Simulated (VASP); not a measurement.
## Bi2Te3 (Tellurobismuthite): what each functional gives for the gap

How does the band gap of Bi2Te3 (Tellurobismuthite) depend on the functional? The starting structure is a measured crystal structure from the Crystallography Open Database. The atoms were first relaxed with LDA in that cell, in a run that isn't shown, and the relaxed structure is the one below. Meshes and data sets differ where the inputs say so.

Program: VASP 6.6.1. Level of theory: Kohn-Sham DFT with plane waves and PAW; LDA, PBE, r2SCAN, TB-mBJ, LDA + spin-orbit coupling, r2SCAN + spin-orbit coupling, TB-mBJ + spin-orbit coupling and HSE06. Results are calculated unless marked as measured.

### Step 1. The starting structure

Symmetry: R-3m, No. 166, trigonal system. Conventional cell: a = 4.386 Å, b = 4.386 Å, c = 30.497 Å, α = 90.00°, β = 90.00°, γ = 120.00°. Nearest to Bi lie 6 Te at 3.06 to 3.24 Å. Te has 3 Bi at 3.06 Å nearest. Te has 6 Bi at 3.24 Å nearest. Farther neighbours and most contacts between anions are not listed.

### Step 2. Bands with LDA

LDA, the lowest rung, knows the local density alone.

File INCAR:

```
SYSTEM = Bi2Te3
PREC = Accurate
ENCUT = 350
EDIFF = 1E-06
NELM = 100
ISMEAR = 0
SIGMA = 0.03
LREAL = .FALSE.
ALGO = Normal
GGA = CA
NBANDS = 39
LORBIT = 11
LWAVE = .FALSE.
LCHARG = .FALSE.
KPAR = 16
LASPH = .TRUE.
```

File POSCAR:

```
Bi2Te3
1.0
   -4.3860000000      0.0000000000      0.0000000000
    2.1930000000     -3.7983874210      0.0000000000
    2.1930000000      1.2661291403     10.1656666667
Bi Te
2 3
Direct
    0.2012148130      0.6006074065      0.8018222196
    0.7987851870      0.3993925935      0.1981777804
    0.5781308415      0.7890654207      0.3671962622
    0.4218691585      0.2109345793      0.6328037378
    0.0000000000      0.0000000000      0.0000000000
```

File KPOINTS:

```
Automatic mesh
0
Gamma
6 6 6
0 0 0
```

File KPOINTS_OPT:

```
Line mode
8
Line-mode
Reciprocal
  0.00000000   0.00000000   0.00000000 GAMMA
  0.00000000  -0.50000000   0.00000000 L

  0.00000000  -0.50000000   0.00000000 L
 -0.35401678  -0.32299161   0.17700839 B1

 -0.32299161  -0.32299161  -0.17700839 B
  0.00000000   0.00000000  -0.50000000 Z

  0.00000000   0.00000000  -0.50000000 Z
  0.00000000   0.00000000   0.00000000 GAMMA

  0.00000000   0.00000000   0.00000000 GAMMA
 -0.33850420  -0.33850420   0.33850420 X

 -0.33850420  -0.32299161   0.00000000 Q
 -0.50000000   0.00000000   0.00000000 F

 -0.50000000   0.00000000   0.00000000 F
 -0.48448741   0.00000000  -0.17700839 P1

 -0.48448741   0.00000000  -0.17700839 P1
  0.00000000   0.00000000  -0.50000000 Z

  0.00000000  -0.50000000   0.00000000 L
  0.00000000  -0.48448741  -0.33850420 P
```

Potentials, in the order of the species: Bi_d and Te (LDA family, release 64).

The run is started by

```console
$ mpirun -np 16 vasp_std
```

Output:

```text
[banner, memory and clock lines left out]
running   16 mpi-ranks, on    1 nodes
 distrk:  each k-point on    1 cores,   16 groups
 distr:  one band on    1 cores,    1 groups

 POSCAR found type information on POSCAR BiTe
 POSCAR found :  2 types and       5 ions
|                                                                             |
|           W    W    AA    RRRRR   N    N  II  N    N   GGGG   !!!           |
|           W    W   A  A   R    R  NN   N  II  NN   N  G    G  !!!           |
|           W    W  A    A  R    R  N N  N  II  N N  N  G       !!!           |
|           W WW W  AAAAAA  RRRRR   N  N N  II  N  N N  G  GGG   !            |
|           WW  WW  A    A  R   R   N   NN  II  N   NN  G    G                |
|           W    W  A    A  R    R  N    N  II  N    N   GGGG   !!!           |
|                                                                             |
|     For optimal performance we recommend to set                             |
|       NCORE = 2 up to number-of-cores-per-socket                            |
|     NCORE specifies how many cores store one orbital (NPAR=cpu/NCORE).      |
|     This setting can greatly improve the performance of VASP for DFT.       |
|     The default, NCORE=1 might be grossly inefficient on modern             |
|     multi-core architectures or massively parallel machines. Do your        |
|     Unfortunately you need to use the default for GW and RPA                |
|     calculations (for HF NCORE is supported but not extensively tested      |
|     yet).                                                                   |
|                                                                             |

 LDA part: xc-table for (Slater(with rela. corr.)+CA(PZ))
 , standard interpolation
 POSCAR, INCAR and KPOINTS ok, starting setup
 FFT: planning ... GRIDC
 FFT: planning ... GRID_SOFT
 FFT: planning ... GRID
 WAVECAR not read
 entering main loop
       N       E                     dE             d eps       ncg     rms          rms(c)
DAV:   1     0.375853268492E+03    0.37585E+03   -0.17112E+04  2496   0.900E+02
DAV:   2     0.177438782253E+02   -0.35811E+03   -0.33990E+03  2616   0.275E+02
DAV:   3    -0.203513384514E+02   -0.38095E+02   -0.37067E+02  3084   0.106E+02
DAV:   4    -0.218078782070E+02   -0.14565E+01   -0.14521E+01  2963   0.234E+01
DAV:   5    -0.218826239968E+02   -0.74746E-01   -0.74741E-01  3666   0.478E+00    0.755E+00
DAV:   6    -0.215890195580E+02    0.29360E+00   -0.25559E-01  3488   0.378E+00    0.531E+00
DAV:   7    -0.215804603058E+02    0.85593E-02   -0.15389E-01  3101   0.149E+00    0.122E+00
DAV:   8    -0.215780614347E+02    0.23989E-02   -0.22719E-02  2889   0.742E-01    0.455E-01
DAV:   9    -0.215775365743E+02    0.52486E-03   -0.24240E-03  3166   0.271E-01    0.277E-01
DAV:  10    -0.215775704607E+02   -0.33886E-04   -0.64060E-04  2929   0.996E-02    0.516E-02
DAV:  11    -0.215775676844E+02    0.27763E-05   -0.26776E-05  2838   0.315E-02    0.234E-02
DAV:  12    -0.215775697723E+02   -0.20879E-05   -0.12847E-05  3068   0.143E-02    0.130E-02
DAV:  13    -0.215775698320E+02   -0.59719E-07   -0.72017E-07  1802   0.462E-03
   1 F= -.21577570E+02 E0= -.21577570E+02  d E =-.187431E-08
 Start KPOINTS_OPT (optional k-point list driver)
k-point batch [1-32\72]
       N       E                     dE             ncg
DAV:   1     0.243541934011E+04   -0.17040E+05     2504
DAV:   2    -0.903479726317E+04   -0.11470E+05     2693
DAV:   3    -0.102893357018E+05   -0.12545E+04     3076
DAV:   4    -0.103379155606E+05   -0.48580E+02     2985
DAV:   5    -0.103403052007E+05   -0.23896E+01     3655
DAV:   6    -0.103403331212E+05   -0.27920E-01     3267
DAV:   7    -0.103403339753E+05   -0.85415E-03     3640
DAV:   8    -0.103403339858E+05   -0.10494E-04     2874
DAV:   9    -0.103403339863E+05   -0.47526E-06     1819
[...]
k-point batch [65-72\72]
       N       E                     dE             ncg
DAV:   1     0.229132927213E+05   -0.82692E+04      648
DAV:   2     0.200515829062E+05   -0.28617E+04      671
DAV:   3     0.197582733410E+05   -0.29331E+03      803
DAV:   4     0.197474928496E+05   -0.10780E+02      752
DAV:   5     0.197469695821E+05   -0.52327E+00      921
DAV:   6     0.197469610866E+05   -0.84955E-02      832
DAV:   7     0.197469608986E+05   -0.18796E-03      929
DAV:   8     0.197469608956E+05   -0.30796E-05      682
DAV:   9     0.197469608954E+05   -0.15143E-06      473
```

Elapsed: 11 s, on 16 MPI ranks of Intel Xeon 6975P-C (Granite Rapids), shared host; peak memory 4.9 GiB.

The logs omit lines about the potential files and the build; timing stands in the text.

OUTCAR, selected parts (step 2):

```text
ion  position               nearest neighbor table
   1  0.201  0.601  0.802-   4 3.06   4 3.06   4 3.06   5 3.24   5 3.24   5 3.24
   2  0.799  0.399  0.198-   3 3.06   3 3.06   3 3.06   5 3.24   5 3.24   5 3.24
   3  0.578  0.789  0.367-   2 3.06   2 3.06   2 3.06
   4  0.422  0.211  0.633-   1 3.06   1 3.06   1 3.06
   5  0.000  0.000  0.000-   1 3.24   2 3.24   2 3.24   1 3.24   2 3.24   1 3.24

  LATTYP: Found a trigonal (rhomboedric) cell.
 ALAT       =    10.4763118882
 COS(alpha) =     0.9123624111

 Subroutine GETGRP returns: Found 12 space group operations
 (whereof 12 operations were pure point group operations)

The static configuration has the point symmetry D_3d.

 Found     32 irreducible k-points:

   k-points           NKPTS =     32   k-points in BZ     NKDIM =     32   number of bands    NBANDS=     39

   dimension x,y,z NGX =    28 NGY =   28 NGZ =   64
   dimension x,y,z NGXF=    56 NGYF=   56 NGZF=  128

   ENCUT  =  350.0 eV  25.72 Ry    5.07 a.u.   6.69  6.69 15.98*2*pi/ulx,y,z

   NELECT =      48.0000    total number of electrons

 k-points in reciprocal lattice and weights: Automatic mesh
   0.00000000  0.00000000  0.00000000       0.005
   0.16666667  0.00000000  0.00000000       0.028
   0.33333333  0.00000000  0.00000000       0.028
   0.50000000  0.00000000  0.00000000       0.014
   0.00000000  0.16666667  0.00000000       0.028
   0.16666667  0.16666667  0.00000000       0.056
   0.33333333  0.16666667  0.00000000       0.056
   0.00000000  0.33333333  0.00000000       0.028
   0.16666667  0.33333333  0.00000000       0.056
[...]
0.16666667  0.16666667  0.33333333       0.028
   0.00000000  0.00000000  0.50000000       0.005

 average (electrostatic) potential at core
       1-105.2878       2-105.2878       3 -89.0952       4 -89.0952       5 -88.9140

 E-fermi :   6.0900

 k-point     1 :       0.0000    0.0000    0.0000
  band No.  band energies     occupation
    ...
     20       4.3109      2.00000
     21       4.3109      2.00000
     22       5.1312      2.00000
     23       5.1312      2.00000
     24       5.9890      2.00000
     25       6.1910      0.00000
     26       6.6545      0.00000
     27       6.6545      0.00000
     28       7.8713      0.00000
     29       8.0903      0.00000
    ...

 k-point     2 :       0.1667    0.0000    0.0000
  band No.  band energies     occupation
    ...
     20       4.2962      2.00000
     21       4.4516      2.00000
     22       4.8859      2.00000
     23       5.0174      2.00000
     24       5.5223      2.00000
     25       7.0361      0.00000
     26       7.2595      0.00000
     27       7.3263      0.00000
     28       8.0887      0.00000
     29       8.2591      0.00000
    ...

 k-point     3 :       0.3333    0.0000    0.0000
  band No.  band energies     occupation
    ...
     20       3.7892      2.00000
     21       3.8087      2.00000
     22       4.3758      2.00000
     23       4.4230      2.00000
     24       4.6520      2.00000
     25       7.4974      0.00000
     26       7.9375      0.00000
     27       8.4436      0.00000
     28       8.5485      0.00000
     29       8.6334      0.00000
    ...

  Total       -1.4808515     -1.4808515     -1.5960898      0.0000000      0.0000000      0.0000000
  in kB      -14.0093619    -14.0093619    -15.0995554      0.0000000      0.0000000      0.0000000
  external PRESSURE =     -14.3727597 kB  Pullay stress =       0.0000000 kB

  energy-cutoff  :      350.00
  volume of cell :      169.36
      direct lattice vectors                 reciprocal lattice vectors
    -4.386000000  0.000000000  0.000000000    -0.227998176 -0.131634808  0.065580221
     2.193000000 -3.798387421  0.000000000     0.000000000 -0.263269617  0.032790111
     2.193000000  1.266129140 10.165666667     0.000000000  0.000000000  0.098370332

 POSITION                                       TOTAL-FORCE (eV/Angst)
 -----------------------------------------------------------------------------------
      2.19300     -1.26613      8.15106        -0.000000     -0.000000      0.001686
     -2.19300     -1.26613      2.01461         0.000000      0.000000     -0.001686
     -0.00000     -2.53226      3.73279        -0.000000     -0.000000      0.002314
      0.00000     -0.00000      6.43287         0.000000      0.000000     -0.002314
      0.00000      0.00000      0.00000         0.000000      0.000000      0.000000
 -----------------------------------------------------------------------------------
    total drift:                                0.000000     -0.000000      0.000000

  FREE ENERGIE OF THE ION-ELECTRON SYSTEM (eV)
  ---------------------------------------------------
  free  energy   TOTEN  =       -21.5775698320 eV

  energy  without entropy=      -21.5775698301  energy(sigma->0) =      -21.57756983

 total charge
# of ion       s       p       d       tot
------------------------------------------
    1        1.599   1.156   9.942  12.697
    2        1.599   1.156   9.942  12.697
    3        1.412   1.915   0.026   3.353
    4        1.412   1.915   0.026   3.353
    5        1.393   1.977   0.025   3.395
--------------------------------------------------
tot          7.416   8.118  19.961  35.495

[... 3 further parts left out ...]
```

Spin-orbit coupling is off here; with elements this heavy it can split and shift levels by tenths of an eV, and by up to about 1 eV where a band edge is a 6p state.

LDA gives a direct gap of 0.202 eV.

### Step 3. Bands with PBE

PBE, the usual starting point, adds the gradient of the density.

INCAR: that of step 2 with these lines changed.

```diff
@@ -9,3 +9,3 @@
 ALGO = Normal
-GGA = CA
+GGA = PE
 NBANDS = 39
```

POSCAR is that of step 2.

KPOINTS is that of step 2.

KPOINTS_OPT is that of step 2.

The projector-augmented-wave data sets are Bi_d and Te (PBE family, release 64).

The run is started by

```console
$ mpirun -np 16 vasp_std
```

Output:

```text
[banner, memory and clock lines left out]
running   16 mpi-ranks, on    1 nodes
[...]
[... a notice as in an earlier step ...]

 LDA part: xc-table for (Slater+PW92), standard interpolation
 POSCAR, INCAR and KPOINTS ok, starting setup
[...]
entering main loop
       N       E                     dE             d eps       ncg     rms          rms(c)
DAV:   1     0.376505890650E+03    0.37651E+03   -0.17155E+04  2496   0.902E+02
DAV:   2     0.205831916969E+02   -0.35592E+03   -0.33769E+03  2609   0.275E+02
DAV:   3    -0.171158169751E+02   -0.37699E+02   -0.36688E+02  3099   0.106E+02
DAV:   4    -0.185227554357E+02   -0.14069E+01   -0.14028E+01  2963   0.230E+01
[...]
DAV:  12    -0.183253521366E+02   -0.64415E-05   -0.13197E-05  2653   0.145E-02    0.132E-02
DAV:  13    -0.183253536135E+02   -0.14768E-05   -0.26943E-06  2613   0.748E-03    0.216E-03
DAV:  14    -0.183253535892E+02    0.24301E-07   -0.24549E-07  1789   0.263E-03
   1 F= -.18325354E+02 E0= -.18325354E+02  d E =-.166483E-12
 Start KPOINTS_OPT (optional k-point list driver)
k-point batch [1-32\72]
       N       E                     dE             ncg
DAV:   1     0.261146003997E+04   -0.16864E+05     2504
DAV:   2    -0.878969658309E+04   -0.11401E+05     2685
DAV:   3    -0.100331534706E+05   -0.12435E+04     3084
DAV:   4    -0.100803645997E+05   -0.47211E+02     2970
DAV:   5    -0.100827277032E+05   -0.23631E+01     3670
DAV:   6    -0.100827551639E+05   -0.27461E-01     3261
DAV:   7    -0.100827560704E+05   -0.90655E-03     3686
DAV:   8    -0.100827560803E+05   -0.99442E-05     2841
DAV:   9    -0.100827560808E+05   -0.49936E-06     1806
[...]
k-point batch [65-72\72]
       N       E                     dE             ncg
DAV:   1     0.229580383026E+05   -0.82244E+04      648
DAV:   2     0.201124570406E+05   -0.28456E+04      671
DAV:   3     0.198223758530E+05   -0.29008E+03      803
DAV:   4     0.198119359080E+05   -0.10440E+02      752
DAV:   5     0.198114352968E+05   -0.50061E+00      914
DAV:   6     0.198114271331E+05   -0.81637E-02      818
DAV:   7     0.198114269522E+05   -0.18088E-03      915
DAV:   8     0.198114269492E+05   -0.29709E-05      667
DAV:   9     0.198114269491E+05   -0.15202E-06      459
```

Wall time 12 s (16 MPI ranks); peak memory 5.5 GiB.

From OUTCAR (step 3):

```text
  Total        2.2064269      2.2064269      2.3341503      0.0000000     -0.0000000      0.0000000
  in kB       20.8735532     20.8735532     22.0818598      0.0000000     -0.0000000      0.0000000
  external PRESSURE =      21.2763221 kB  Pullay stress =       0.0000000 kB

 POSITION                                       TOTAL-FORCE (eV/Angst)
 -----------------------------------------------------------------------------------
      2.19300     -1.26613      8.15106         0.000000     -0.000000      0.034321
     -2.19300     -1.26613      2.01461        -0.000000      0.000000     -0.034321
     -0.00000     -2.53226      3.73279        -0.000000     -0.000000      0.148045
      0.00000     -0.00000      6.43287         0.000000      0.000000     -0.148045
      0.00000      0.00000      0.00000        -0.000000      0.000000      0.000000
 -----------------------------------------------------------------------------------
    total drift:                                0.000000     -0.000000      0.000000

  FREE ENERGIE OF THE ION-ELECTRON SYSTEM (eV)
  ---------------------------------------------------
  free  energy   TOTEN  =       -18.3253535892 eV

  energy  without entropy=      -18.3253535892  energy(sigma->0) =      -18.32535359

[... 2 parts as in an earlier step ...]

[... 1 further part left out ...]
[key lines of the parts left out:]
E-fermi :   6.3361
```

PBE gives a direct gap of 0.288 eV. The least gap is +0.086 eV from that of LDA.

### Step 4. Bands with r2SCAN

r2SCAN adds the kinetic-energy density, costs more than a GGA and is run with LASPH.

INCAR: that of step 3 with these lines changed.

```diff
@@ -9,3 +9,4 @@
 ALGO = Normal
-GGA = PE
+METAGGA = R2SCAN
+LASPH = .TRUE.
 NBANDS = 39
@@ -15,2 +16 @@
 KPAR = 16
-LASPH = .TRUE.
```

POSCAR is that of step 3.

KPOINTS is that of step 3.

KPOINTS_OPT is that of step 3.

The run is started by

```console
$ mpirun -np 16 vasp_std
```

Output:

```text
[banner, memory and clock lines left out]
running   16 mpi-ranks, on    1 nodes
[...]
[... a notice as in an earlier step ...]

|                                                                             |
|               ----> ADVICE to this user running VASP <----                  |
|                                                                             |
|     You enforced a specific xc type in the INCAR file but a different       |
|     [... a line on the potential file left out ...]
|     I HOPE YOU KNOW WHAT YOU ARE DOING!                                     |
|                                                                             |

 LDA part: xc-table for (None), standard interpolation
 POSCAR, INCAR and KPOINTS ok, starting setup
[...]
entering main loop
       N       E                     dE             d eps       ncg     rms          rms(c)
DAV:   1     0.203201416478E+03    0.20320E+03   -0.17599E+04  2496   0.926E+02
DAV:   2    -0.164162299823E+03   -0.36736E+03   -0.34862E+03  2617   0.283E+02
[...]
1 F= -.19452326E+03 E0= -.19452326E+03  d E =-.732794E-29
 Start KPOINTS_OPT (optional k-point list driver)
k-point batch [1-32\72]
       N       E                     dE             ncg
DAV:   1     0.222673304795E+04   -0.17249E+05     2504
DAV:   2    -0.960797742021E+04   -0.11835E+05     2685
DAV:   3    -0.108997331214E+05   -0.12918E+04     3055
DAV:   4    -0.109488150769E+05   -0.49082E+02     2971
DAV:   5    -0.109513744417E+05   -0.25594E+01     3684
DAV:   6    -0.109514053515E+05   -0.30910E-01     3257
DAV:   7    -0.109514064146E+05   -0.10631E-02     3704
DAV:   8    -0.109514064279E+05   -0.13352E-04     2927
DAV:   9    -0.109514064284E+05   -0.47065E-06     1855
[...]
k-point batch [65-72\72]
       N       E                     dE             ncg
DAV:   1     0.228566068568E+05   -0.83259E+04      648
DAV:   2     0.199038938311E+05   -0.29527E+04      671
DAV:   3     0.196030050150E+05   -0.30089E+03      803
DAV:   4     0.195921181665E+05   -0.10887E+02      752
DAV:   5     0.195915505764E+05   -0.56759E+00      938
DAV:   6     0.195915430936E+05   -0.74828E-02      802
DAV:   7     0.195915428646E+05   -0.22906E-03      940
DAV:   8     0.195915428612E+05   -0.33656E-05      689
DAV:   9     0.195915428611E+05   -0.15843E-06      452
```

Run time: 32 s. Hardware: 16 MPI ranks; peak memory 5.7 GiB; 8.3 min of CPU time.

From OUTCAR (step 4):

```text
  Total        1.5229250      1.5229250      1.8537006      0.0000000     -0.0000000      0.0000000
  in kB       14.4073913     14.4073913     17.5366413      0.0000000     -0.0000000      0.0000000
  external PRESSURE =      15.4504747 kB  Pullay stress =       0.0000000 kB

 POSITION                                       TOTAL-FORCE (eV/Angst)
 -----------------------------------------------------------------------------------
      2.19300     -1.26613      8.15106        -0.000000      0.000000     -0.059967
     -2.19300     -1.26613      2.01461         0.000000     -0.000000      0.059967
     -0.00000     -2.53226      3.73279        -0.000000      0.000000     -0.078705
      0.00000     -0.00000      6.43287        -0.000000     -0.000000      0.078705
      0.00000      0.00000      0.00000        -0.000000      0.000000      0.000000
 -----------------------------------------------------------------------------------
    total drift:                                0.000000     -0.000000      0.000000

  FREE ENERGIE OF THE ION-ELECTRON SYSTEM (eV)
  ---------------------------------------------------
  free  energy   TOTEN  =      -194.5232608407 eV

  energy  without entropy=     -194.5232608407  energy(sigma->0) =     -194.52326084

[... 2 parts as in an earlier step ...]

[... 1 further part left out ...]
[key lines of the parts left out:]
E-fermi :   6.3109
```

r2SCAN gives a direct gap of 0.520 eV. The least gap is +0.318 eV from that of LDA.

(Continued in part 2 of 3.)

[Lines on the potential files, build, host, timing and source positions are cut from VASP's logs without a mark.]

[Logs are printed without paths, hosts, clocks, repeated set-up lines and the standing remarks that a program may print on its own settings, such as how far it seeks lower states.]

[Hosts, paths, dates, database ids (printed as entryN), source tags and the programs' standing remarks are cut or masked in the printed files.]
